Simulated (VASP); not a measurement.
The cell holds one CoSi$_{2}$ (fluorite) (111) slab, with vacuum along c, ions free to move until forces fall under 0.03 eV/Å, no reconstruction beyond this cell, dipole correction on.

Given:

```
CoSi2
1.0
    3.78949     0.00000     0.00000
   -1.89475     3.28180     0.00000
    0.00000     0.00000    30.46819
Si Co
10 5
Direct
  0.00000   0.00000   0.27583
  0.66667   0.33333   0.37298
  0.33333   0.66667   0.32266
  0.33333   0.66667   0.47516
  0.00000   0.00000   0.42357
  0.00000   0.00000   0.57643
  0.66667   0.33333   0.52484
  0.66667   0.33333   0.67734
  0.33333   0.66667   0.62702
  0.00000   0.00000   0.72417
  0.66667   0.33333   0.29720
  0.33333   0.66667   0.39899
  0.00000   0.00000   0.50000
  0.66667   0.33333   0.60101
  0.33333   0.66667   0.70280
```

Method: PBE GGA, VASP's PBE PAW potentials (set 64) (plane waves; VASP 6.6.1). Numerical set-up: 400 eV cut-off, 8×8×1 Γ-centred mesh, first-order Methfessel-Paxton smearing of 0.10 eV, potentials Si Co.

Slab and bulk use different k-meshes, so the surface energy is good to a few per cent at best.

Q: Predict its surface energy, work function, band gap (on the k-mesh).

A: 
```
Quantity                                                    Result
------------------------  ----------------------------------------
surface energy                                          1.45 J/m^2
work function                                              5.08 eV
band gap (on the k-mesh)  none (metal, semimetal or under 0.01 eV)
```

The cell is a thin slab with vacuum, built from CoSi2 (fluorite): (111) face. The run is not spin-polarised, so no magnetic state was tried.
